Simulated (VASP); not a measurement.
Consider the following.

```xyz
12
Lattice="3.6193 0.0000 0.0000 -1.8096 3.1344 0.0000 0.0000 0.0000 26.9042" Properties=species:S:1:pos:R:3 pbc="T T T"
O      0.0000     2.0896     8.2806
O      0.0000     0.0000    11.2358
O      1.8096     1.0448     9.7582
O      1.8096     1.0448    14.1909
O      0.0000     2.0896    12.7133
O      0.0000     2.0896    17.1460
O      0.0000     0.0000    15.6684
O      1.8096     1.0448    18.6235
Zr     0.0000     0.0000     9.0194
Zr     1.8096     1.0448    11.9745
Zr     0.0000     2.0896    14.9296
Zr     0.0000     0.0000    17.8848
```

All values below come from PBE GGA, VASP's PBE PAW potentials (set 64) (plane waves; VASP 6.6.1). Settings: PREC = Normal, EDIFF = 1E-5, 450 eV cut-off, 6×6×1 Γ-centred mesh, Gaussian smearing of 0.050 eV, potentials O Zr_sv.

The lattice is held fixed, and only the ions move.

Question: The ions are relaxed. Give the cell that the relaxation ends in.

Answer: 
```xyz
12
Lattice="3.6193 0.0000 0.0000 -1.8096 3.1344 0.0000 0.0000 0.0000 26.9042" Properties=species:S:1:pos:R:3 pbc="T T T"
O      0.0000     2.0896     8.2577
O      3.6193     0.0000    11.2098
O      1.8096     1.0448     9.7957
O      1.8096     1.0448    14.2051
O      0.0000     2.0896    12.6990
O      0.0000     2.0896    17.1085
O      0.0000     0.0000    15.6944
O      1.8096     1.0448    18.6465
Zr     1.8096     3.1344     9.0530
Zr     1.8096     1.0448    11.9597
Zr     0.0000     2.0896    14.9445
Zr     3.6193     0.0000    17.8512
```

Question: How much energy does the relaxation gain?

Answer: The energy (σ→0) changes by -5.9 meV/atom, in 8 ionic steps.

| step | E(σ→0) (eV) | max force (eV/Å) | pressure (GPa) | volume (Å³) |
|---|---|---|---|---|
| 1 | -113.0750 | 0.854 | -3.39 | 305.20 |
| 2 | -113.1307 | 0.417 | -3.28 | 305.20 |
| 3 | -113.1327 | 0.404 | -3.31 | 305.20 |
| 4 | -113.1439 | 0.128 | -3.34 | 305.20 |
| 5 | -113.1439 | 0.132 | -3.34 | 305.20 |
| 6 | -113.1449 | 0.127 | -3.31 | 305.20 |
| 7 | -113.1452 | 0.049 | -3.32 | 305.20 |
| 8 | -113.1456 | 0.028 | -3.29 | 305.20 |

The cell is a thin slab with vacuum, built from ZrO2 (fluorite, the high-temperature cubic form, which is unstable at 0 K; the monoclinic form is the stable one): (111) face.
